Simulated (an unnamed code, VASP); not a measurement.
# BaZrO3 in two plane-wave programs

One calculation is typed for both programs; each brings its own data sets. How far apart do they land? The cell is generated by rule, not measured, and may not be a known phase. The structure shown is the end of the unnamed-code relaxation below.

Main program and level: unnamed code; plane waves, with VASP 6.6.1 beside it; PBE.

**1. Starting point**

It takes space group P4/mmm (No. 123, tetragonal). The conventional cell has a = 4.060 Å, b = 4.060 Å, c = 4.331 Å, α = 90.00°, β = 90.00°, γ = 90.00°. Nearest to O lie 2 Zr at 2.17 Å and 4 Ba at 2.87 Å. O has 2 Zr at 2.03 Å and 4 Ba at 2.97 Å nearest. Ba has 12 O at 2.87 to 2.97 Å nearest. Nearest to Zr lie 6 O at 2.03 to 2.17 Å. Farther neighbours and most contacts between anions are not listed.

**2. The unnamed code: relaxation, PBE**

The unnamed code runs on its default PAW (the set named soft_2) files.

This run makes the geometry at which the two programs are then compared.

Contents of input.yaml:

```yaml
crystal:
  lattice:
    - [4.06, 0.0, 0.0]
    - [0.0, 4.06, 0.0]
    - [0.0, 0.0, 4.366]
  atoms:
    - { symbol: O, position: [0.5, 0.5, 0.0] }
    - { symbol: Ba, position: [0.0, 0.0, 0.0] }
    - { symbol: O, position: [0.5, 0.0, 0.5] }
    - { symbol: O, position: [0.0, 0.5, 0.5] }
    - { symbol: Zr, position: [0.5, 0.5, 0.5] }
kpoints:
  mp_grid: { grid: [6, 6, 6] }
scf:
  occupations: { method: fixed }
  max_iter: 120
hamiltonian:
  xc: pbe
output: {}
relax:
  f_tol: 0.01
  max_steps: 40
  cell: { fix: [a, b, angles] }
```

On the command line:

```console
dft run input.yaml --threads 8 --pin off --max-ram 20480MiB --backend cpu --events-out ev --progress --plain --runs-dir out
```

Numbers of over 12 decimals in the logs are rounded to 6 here.

Output:

```text
Engine: dft, x86_64-unknown-linux-gnu
Pseudopotentials: kind: paw
Pseudopotential: O, paw, valence charge 6, recommended cutoff 420 eV (normal), O.paw
Pseudopotential: Ba, paw, valence charge 10, recommended cutoff 420 eV (normal), Ba.paw
Pseudopotential: Zr, paw, valence charge 12, recommended cutoff 420 eV (normal), Zr.paw
Functional definition: PBE
  parameter kappa = 0.804
  parameter beta = 0.066725
  exchange = pbe_x(kappa = kappa, mu = beta*pi^2/3)
  correlation = pbe_c(beta = beta)
Crystal: 5 atoms, lattice volume = 71.967 Å³
Basis set: ecut = 420 eV, 1399 PW (Γ), exchange–correlation on 60×60×60 points (8 copies of the dense FFT grid, shifted against one another)
Bands: 25, of which v1, the nominal top of the filled ones, is band 20 counted from 1 (19 counted from 0)
Symmetry: 16 space group operations
Space group: P4/mmm (ITA 123), of the structure as read, at distance tolerance 4.2e-5 Å
k-points: 40 of 216
Non-local potential: O, projectors of the file, l = 0: 2, l = 1: 2, l = 2: 1
Non-local potential: Ba, projectors of the file, l = 0: 3, l = 1: 2, l = 2: 2, l = 3: 2
Non-local potential: Zr, projectors of the file, l = 0: 3, l = 1: 2, l = 2: 2, l = 3: 2
PAW form: soft (Blöchl's): semilocal exchange-correlation on the pseudo side does not see the compensation charge
PAW one-centre angular grid: O, 110 points (default); XC on 64 Gauss nodes
PAW one-centre angular grid: Ba, 194 points (default); XC on 64 Gauss nodes
PAW one-centre angular grid: Zr, 590 points (default); XC on 64 Gauss nodes
Initial density: superposition of atomic densities (neutral atoms: chi_scale 0, normalization atom), corrected by the library's trained network
Initial wavefunctions: pseudopotential atomic-orbital guess
Functional: x = pbe(κ = 0.804, μ = 0.219515), c = pbe(β = 0.066725)
SCF iter   1: F=—  HF=-11844.414129 eV  |F-HF|=—  |Δ(HF+E_count)|=         —  Δρ=8.77e-4  dr2=1.76e-4  ethr=1.77e-3  ⟨swp⟩=4.5  Hψ=4339  notcnv=0  defer=88
preconditioner: auto → Resta (q_TF=auto, 2.474 Å⁻¹)  ε∞=3.8  [insulator: Δε(μ)=3.105 eV  Ē_g=16.250 eV  n_scr=18 (ndim 8)  ℏωp=27.0 eV  f_vac=0.000  ε∞_Penn≈3.8]
SCF iter   2: F=—  HF=-11844.414222 eV  |F-HF|=—  |Δ(HF+E_count)|=   9.26e-5  Δρ=4.74e-4  dr2=7.87e-5  ethr=4.40e-7  ⟨swp⟩=2.8  Hψ=2228  notcnv=0  defer=117
SCF iter   3: F=—  HF=-11844.414367 eV  |F-HF|=—  |Δ(HF+E_count)|=   1.46e-4  Δρ=3.74e-4  dr2=8.35e-5  ethr=1.97e-7  ⟨swp⟩=2.0  Hψ=1721  notcnv=0  defer=117
SCF iter   4: F=—  HF=-11844.414349 eV  |F-HF|=—  |Δ(HF+E_count)|=   1.86e-5  Δρ=6.04e-5  dr2=1.36e-6  ethr=1.97e-7  ⟨swp⟩=2.0  Hψ=1509  notcnv=0  defer=113
SCF iter   5: F=—  HF=-11844.414350 eV  |F-HF|=—  |Δ(HF+E_count)|=   1.08e-6  Δρ=2.59e-5  dr2=4.57e-7  ethr=3.41e-9  ⟨swp⟩=2.0  Hψ=1551  notcnv=0  defer=114
SCF iter   6: F=—  HF=-11844.414350 eV  |F-HF|=—  |Δ(HF+E_count)|=   5.78e-8  Δρ=1.96e-5  dr2=2.36e-7  ethr=1.14e-9  ⟨swp⟩=2.0  Hψ=1546  notcnv=0  defer=114
SCF iter   7: F=-11844.414350 eV  HF=-11844.414350 eV  |F-HF|=1.15e-9  |Δ(HF+E_count)|=   3.98e-8  Δρ=2.73e-6  dr2=6.31e-9  ethr=2.50e-10  ⟨swp⟩=3.5  Hψ=4056  notcnv=0
SCF 1 converged in 7 iterations: F = -11844.414350 eV  dr2 = 6.31e-9
  greatest PAW one-centre occupation: 0.995 electrons in one spin orbital (limit 2), on the Zr atom at site 4 (counted from 0), in its partial waves of l = 0
relax step   1: F+E_penalty+E_count = -11844.41434969 eV  Δ(F+E_penalty+E_count) = +0.000e0 eV  max|allowed force component| = 6.879e-29 eV/Å  Δτ_max = 0.0000 Å  P = +9.500 GPa  Ω = 71.967 Å³  fix = [a, b, alpha, beta, gamma]  reactions: a +15.291, b +15.291 GPa  (7 SCF iters, dr2 threshold 1.00e-7 eV, accepted)
[...]
relax step   3: F+E_penalty+E_count = -11844.41976431 eV  Δ(F+E_penalty+E_count) = +9.628e-5 eV  max|allowed force component| = 5.049e-29 eV/Å  Δτ_max = 0.0000 Å  P = +10.742 GPa  Ω = 71.405 Å³  energy of the carried Pulay correction = +1.703e-3 eV  fix = [a, b, alpha, beta, gamma]  reactions: a +16.116, b +16.116 GPa  (4 SCF iters, dr2 threshold 4.57e-8 eV, accepted)
[...]
relax step   4: F+E_penalty+E_count = -11844.41822801 eV  Δ(F+E_penalty+E_count) = +1.536e-3 eV  max|allowed force component| = 1.508e-28 eV/Å  Δτ_max = 0.0000 Å  P = +10.701 GPa  Ω = 71.405 Å³  fix = [a, b, alpha, beta, gamma]  reactions: a +16.089, b +16.089 GPa  stress off target by 7.58e-2 GPa on what of the cell is left free  SCF on the basis re-selected at this cell (its energy is not comparable with the rows above)  (7 SCF iters)
[...]
relax step   5: F+E_penalty+E_count = -11844.41829232 eV  Δ(F+E_penalty+E_count) = -6.432e-5 eV  max|allowed force component| = 1.313e-28 eV/Å  Δτ_max = 0.0000 Å  P = +10.745 GPa  Ω = 71.386 Å³  energy of the carried Pulay correction = +5.963e-5 eV  fix = [a, b, alpha, beta, gamma]  reactions: a +16.118, b +16.118 GPa  (4 SCF iters, dr2 threshold 1.44e-8 eV, accepted)
[...]
relax step   6: F+E_penalty+E_count = -11844.41823535 eV  Δ(F+E_penalty+E_count) = +5.697e-5 eV  max|allowed force component| = 1.294e-28 eV/Å  Δτ_max = 0.0000 Å  P = +10.744 GPa  Ω = 71.386 Å³  fix = [a, b, alpha, beta, gamma]  reactions: a +16.118, b +16.118 GPa  stress off target by 2.31e-3 GPa on what of the cell is left free  SCF on the basis re-selected at this cell (its energy is not comparable with the rows above)  (5 SCF iters)
basis re-selected at this cell: Δ(F+E_penalty+E_count) = +5.697e-5 eV, ΔP = -0.001 GPa vs the last step (what re-selecting the basis moved, of the pressure what is left beyond the Pulay correction that the steps carried, after the strain that the cell walked since its last selection, with what the two solves' SCF thresholds leave and, on support functions, any second-order correction that the steps lacked; it is no m [...]
SCF converged after 5 iterations
Free energy (F): -11844.418235 eV
Harris-Foulkes:  -11844.418235 eV  (|F-HF|=9.09e-12)
Internal energy: -11844.418235 eV  (E = F + TS)
E sigma→0 (E₀):  -11844.418235 eV
Fermi energy:    10.330200 eV
--- Per-component energies (eV) ---
  E_band       = -72.977842
  E_kinetic    = 1038.843375
  E_local      = -1910.712116  (includes V_loc(G=0)·N_el)
  E_nonlocal   = 276.271373
  E_hartree    = 680.854425
  E_xc         = -557.569657
  E_vxc        = -617.501329  (∫ρ·V_xc dr)
  E_paw        = -8652.911194  (= ΣΔE_a)
  E_vpaw       = -221.595417  (= ΣTr[D̂ρ^β])
  E_aug_tail   = 0.007430  (compensation charges beyond the density's cutoff)
  E_ewald      = -2719.201870
  E_smearing   = -0.000000  (= −TS)
  E_closure    = 0.000000  (closes the sum)
  Σ components = -11844.418235   (vs F -11844.418235, Δ=0.00e0)
--- Forces (eV/Å), atoms counted from 1 ---
  atom   1  O      0.00000000     0.00000000     0.00000000
  atom   2  Ba    -0.00000000     0.00000000     0.00000000
  atom   3  O      0.00000000     0.00000000     0.00000000
  atom   4  O      0.00000000    -0.00000000     0.00000000
  atom   5  Zr     0.00000000    -0.00000000     0.00000000
  max |Σ_I F_I| component: 3.00e-28 eV/Å
--- Stress (GPa, compression-positive) ---
       16.117617       0.000000       0.000000
        0.000000      16.117617       0.000000
        0.000000       0.000000      -0.002306
  P = ⅓ Tr σ = 10.7443 GPa (107.443 kbar)
--- Relaxed structure (4 steps of the walk, 4 accepted, 2 SCFs on fresh bases) ---
  F+E_penalty+E_count = -11844.41823535 eV   max|allowed force component| = 1.294e-28 eV/Å   (the final SCF, on the basis selected at the relaxed cell)
  cell:  # Å, volume = 71.3855 Å³
    - [4.06, 0.0, 0.0]
    - [0.0, 4.06, 0.0]
    - [0.0, 0.0, 4.330700]
  atoms:
    - { symbol: O, position: [0.500000, 0.500000, 0.0] }
    - { symbol: Ba, position: [0, 0, 0.0] }
    - { symbol: O, position: [0.500000, 0, 0.500000] }
    - { symbol: O, position: [0, 0.500000, 0.500000] }
    - { symbol: Zr, position: [0.500000, 0.500000, 0.500000] }
```

Wall time 3 s (8 threads of Intel Xeon 6975P-C (Granite Rapids), shared host); peak memory 0.67 GiB.

**3. VASP: single point, PBE**

The same cell, functional and mesh now go to VASP, with its own data sets.

Lines of VASP's logs that name or quote its potential files are left out.

Contents of INCAR:

```
SYSTEM = BaZrO3
PREC = Accurate
ENCUT = 520
EDIFF = 1E-6
ISMEAR = 0
SIGMA = 0.01
LREAL = .FALSE.
LASPH = .TRUE.
NELM = 80
ALGO = Normal
ISIF = 2
LWAVE = .FALSE.
LCHARG = .FALSE.
GGA = PE
NBANDS = 28
```

Contents of POSCAR:

```
BaZrO3
1.0
    4.0600000000      0.0000000000      0.0000000000
    0.0000000000      4.0600000000      0.0000000000
    0.0000000000      0.0000000000      4.3306998715
O Ba Zr
3 1 1
Direct
    0.5000000000      0.5000000000      0.0000000000
    0.5000000000      0.0000000000      0.5000000000
    0.0000000000      0.5000000000      0.5000000000
    0.0000000000      0.0000000000      0.0000000000
    0.5000000000      0.5000000000      0.5000000000
```

Contents of KPOINTS:

```
Automatic mesh
0
G
  6 6 6
  0 0 0
```

PAW data sets: O, Ba_sv and Zr_sv (PBE family, release 64).

On the command line:

```console
mpirun -np 1 vasp_std > vasp.out
```

Output:

```text
[banner, memory and clock lines left out]
POSCAR found type information on POSCAR O BaZr
 POSCAR found :  3 types and       5 ions
 LDA part: xc-table for (Slater+PW92), standard interpolation
 POSCAR, INCAR and KPOINTS ok, starting setup
 FFT: planning ... GRIDC
 FFT: planning ... GRID_SOFT
 FFT: planning ... GRID
 WAVECAR not read
 entering main loop
N       E                     dE             d eps       ncg     rms          rms(c)
DAV:   1     0.306101449319E+03    0.30610E+03   -0.22144E+04  2240   0.141E+03
DAV:   2    -0.287795958108E+02   -0.33488E+03   -0.32503E+03  2780   0.352E+02
DAV:   3    -0.484283050672E+02   -0.19649E+02   -0.19576E+02  3544   0.799E+01
DAV:   4    -0.489179461020E+02   -0.48964E+00   -0.48905E+00  3080   0.103E+01
DAV:   5    -0.489276959680E+02   -0.97499E-02   -0.97486E-02  3120   0.116E+00    0.315E+01
DAV:   6    -0.414484791039E+02    0.74792E+01   -0.37359E+01  2652   0.389E+01    0.139E+01
DAV:   7    -0.414211336201E+02    0.27345E-01   -0.27365E+00  3096   0.896E+00    0.846E+00
DAV:   8    -0.414154864336E+02    0.56472E-02   -0.30144E-01  2680   0.408E+00    0.713E-01
DAV:   9    -0.414105489274E+02    0.49375E-02   -0.59508E-02  2992   0.134E+00    0.491E-01
DAV:  10    -0.414120443797E+02   -0.14955E-02   -0.14294E-02  3012   0.987E-01    0.232E-01
DAV:  11    -0.414117163972E+02    0.32798E-03   -0.17319E-03  2768   0.333E-01    0.367E-02
DAV:  12    -0.414117519236E+02   -0.35526E-04   -0.10337E-04  2836   0.691E-02    0.233E-02
DAV:  13    -0.414117647399E+02   -0.12816E-04   -0.24034E-05  2656   0.352E-02    0.624E-03
DAV:  14    -0.414117647149E+02    0.24977E-07   -0.49838E-06  3140   0.127E-02
   1 F= -.41411765E+02 E0= -.41411765E+02  d E =-.181753E-77
```

Parts of OUTCAR (step 3):

```text
 ion  position               nearest neighbor table
   1  0.500  0.500  0.000-   5 2.17   5 2.17   4 2.87   4 2.87   4 2.87   4 2.87
   2  0.500  0.000  0.500-   5 2.03   5 2.03   4 2.97   4 2.97   4 2.97   4 2.97
   3  0.000  0.500  0.500-   5 2.03   5 2.03   4 2.97   4 2.97   4 2.97   4 2.97
   4  0.000  0.000  0.000-   1 2.87   1 2.87   1 2.87   1 2.87   3 2.97   2 2.97   3 2.97   3 2.97
                             3 2.97   2 2.97   2 2.97   2 2.97   5 3.60   5 3.60   5 3.60   5 3.60
   5  0.500  0.500  0.500-   2 2.03   3 2.03   2 2.03   3 2.03   1 2.17   1 2.17   4 3.60   4 3.60
                             4 3.60   4 3.60   4 3.60   4 3.60   4 3.60   4 3.60

----------------------------------------------------------------------------------------

  volume of cell :      71.3855

  direct lattice vectors                    reciprocal lattice vectors
     4.060000000  0.000000000  0.000000000     0.246305419  0.000000000  0.000000000
     0.000000000  4.060000000  0.000000000     0.000000000  0.246305419  0.000000000
     0.000000000  0.000000000  4.330699872     0.000000000  0.000000000  0.230909560

 Following reciprocal coordinates:
            Coordinates               Weight
  0.000000  0.000000  0.000000      1.000000
  0.166667  0.000000  0.000000      4.000000
  0.333333  0.000000  0.000000      4.000000
  0.500000  0.000000  0.000000      2.000000
  0.166667  0.166667  0.000000      4.000000
  0.333333  0.166667  0.000000      8.000000
  0.500000  0.166667  0.000000      4.000000
  0.333333  0.333333  0.000000      4.000000
  0.500000  0.333333  0.000000      4.000000
  0.500000  0.500000  0.000000      1.000000
  0.000000  0.000000  0.166667      2.000000
  0.166667  0.000000  0.166667      8.000000
  0.333333  0.000000  0.166667      8.000000
[...]
18       3.0372      2.00000
     19       3.0844      2.00000
     20       3.1733      2.00000
     21       8.6722      0.00000
     22      10.1373      0.00000
     23      10.2695      0.00000
     24      11.3664      0.00000
     25      11.5852      0.00000
     26      11.8916      0.00000
     27      12.0255      0.00000
     28      12.3804      0.00000

 k-point    18 :       0.3333    0.3333    0.1667
  band No.  band energies     occupation
      1     -42.7868      2.00000
      2     -21.3827      2.00000
      3     -21.3152      2.00000
      4     -21.0468      2.00000
      5     -20.9648      2.00000
      6     -11.8941      2.00000
      7     -11.4333      2.00000
      8     -11.4097      2.00000
      9      -6.5777      2.00000
     10      -6.4893      2.00000
     11      -6.2262      2.00000
     12       0.5284      2.00000
     13       0.6456      2.00000
     14       0.9709      2.00000
     15       1.5423      2.00000
     16       1.5571      2.00000
     17       2.4723      2.00000
     18       3.0552      2.00000
     19       3.4386      2.00000
     20       3.7101      2.00000
     21       9.5257      0.00000
     22       9.6245      0.00000
     23      10.1506      0.00000
     24      11.3106      0.00000
     25      11.7252      0.00000
     26      11.8582      0.00000
     27      12.1655      0.00000
     28      12.7618      0.00000

 k-point    19 :       0.5000    0.3333    0.1667
  band No.  band energies     occupation
      1     -42.7855      2.00000
      2     -21.4360      2.00000
      3     -21.3133      2.00000
      4     -21.0509      2.00000
      5     -20.9768      2.00000
      6     -11.8655      2.00000
      7     -11.4239      2.00000
      8     -11.0639      2.00000
      9      -6.5923      2.00000
     10      -6.5445      2.00000
     11      -6.3198      2.00000
     12       0.0192      2.00000
     13       0.3634      2.00000
     14       0.8333      2.00000
     15       1.4317      2.00000
     16       1.4600      2.00000
     17       2.4968      2.00000
     18       3.2669      2.00000
     19       3.3249      2.00000
     20       3.8397      2.00000
     21       9.6558      0.00000
     22      10.1616      0.00000
     23      10.7623      0.00000
     24      11.0935      0.00000
     25      12.0476      0.00000
     26      12.0949      0.00000
     27      12.1701      0.00000
     28      13.1641      0.00000

 k-point    20 :       0.5000    0.5000    0.1667
  band No.  band energies     occupation
      1     -42.7841      2.00000
      2     -21.3994      2.00000
      3     -21.3994      2.00000
      4     -21.0736      2.00000
      5     -20.9740      2.00000
      6     -11.7897      2.00000
      7     -11.0796      2.00000
      8     -11.0796      2.00000
      9      -6.6575      2.00000
     10      -6.6575      2.00000
     11      -6.3672      2.00000
     12      -0.1209      2.00000
     13       0.1780      2.00000
     14       0.2364      2.00000
     15       1.3468      2.00000
     16       1.3468      2.00000
     17       2.4485      2.00000
     18       3.4877      2.00000
     19       3.4877      2.00000
     20       4.0530      2.00000
     21      10.1800      0.00000
     22      10.1800      0.00000
     23      10.5905      0.00000
     24      11.2796      0.00000
     25      12.3181      0.00000
     26      12.3181      0.00000
     27      12.3701      0.00000
     28      13.4423      0.00000

 [... further k-points ...]

------------------------ aborting loop because EDIFF is reached ----------------------------------------

  FORCE on cell =-STRESS in cart. coord.  units (eV):
  Direction    XX          YY          ZZ          XY          YZ          ZX
  --------------------------------------------------------------------------------------
  augment    13.78042    13.78042    12.55947     0.00000     0.00000    -0.00000
  -------------------------------------------------------------------------------------
  Total        7.7781492      7.7781492      0.4376997      0.0000000      0.0000000      0.0000000
  in kB      174.5728482    174.5728482      9.8237358      0.0000000      0.0000000      0.0000000
  external PRESSURE =     119.6564774 kB  Pullay stress =       0.0000000 kB

 VOLUME and BASIS-vectors are now :
 -----------------------------------------------------------------------------
  energy-cutoff  :      520.00
  volume of cell :       71.39
      direct lattice vectors                 reciprocal lattice vectors
     4.060000000  0.000000000  0.000000000     0.246305419  0.000000000  0.000000000
     0.000000000  4.060000000  0.000000000     0.000000000  0.246305419  0.000000000
     0.000000000  0.000000000  4.330699872     0.000000000  0.000000000  0.230909560

 POSITION                                       TOTAL-FORCE (eV/Angst)
 -----------------------------------------------------------------------------------
      2.03000      2.03000      0.00000         0.000000      0.000000      0.000000
      2.03000      0.00000      2.16535         0.000000      0.000000      0.000000
      0.00000      2.03000      2.16535         0.000000      0.000000      0.000000
      0.00000      0.00000      0.00000         0.000000      0.000000      0.000000
      2.03000      2.03000      2.16535         0.000000      0.000000      0.000000
 -----------------------------------------------------------------------------------
    total drift:                                0.000000      0.000000     -0.000000

  FREE ENERGIE OF THE ION-ELECTRON SYSTEM (eV)
  ---------------------------------------------------
  free  energy   TOTEN  =       -41.4117647149 eV

  energy  without entropy=      -41.4117647149  energy(sigma->0) =      -41.41176471

[... 4 further parts left out ...]
```

The run ends at a pressure of 11.97 GPa.

**4. Comparison**

Known differences besides the potentials themselves: fixed occupations in the unnamed code, narrow Gaussian smearing in VASP; the cutoff is 420 eV in the unnamed code and 520 eV in VASP; the unnamed code's pressure holds a Pulay correction, VASP's none. Total energies have different zeros and are not compared.

Compared:

| quantity | unnamed code | VASP | difference |
| --- | --- | --- | --- |
| pressure (GPa) | 10.74 | 11.97 | -1.22 |
| gap on the k mesh (eV) | 3.146 | 3.097 | +0.048 |

A gap on the mesh is an upper bound, since the band edges may lie between its points.

**5. Outcome**

* difference in pressure (single point, PBE): -1.2 GPa
* difference in gap on the k mesh (single point, PBE): 0.048 eV

**Reading.** The difference in pressure is -1.2 GPa (single point, PBE), beyond the 1 GPa picked in this series as the mark of a large difference. What causes the difference of the single point, PBE pair stays open here. 1 further pair of this series is not shown here. How closely two codes agree says nothing of how well the functional describes the real material.

[Lines on the potential files, build, host, timing and source positions are cut from VASP's logs without a mark.]

[Logs are printed without paths, hosts, clocks, repeated set-up lines and the standing remarks that a program may print on its own settings, such as how far it seeks lower states.]

[Hosts, paths, dates, database ids (printed as entryN), source tags and the programs' standing remarks are cut or masked in the printed files.]

[VASP runs that did not converge can be left out without a line of their own.]
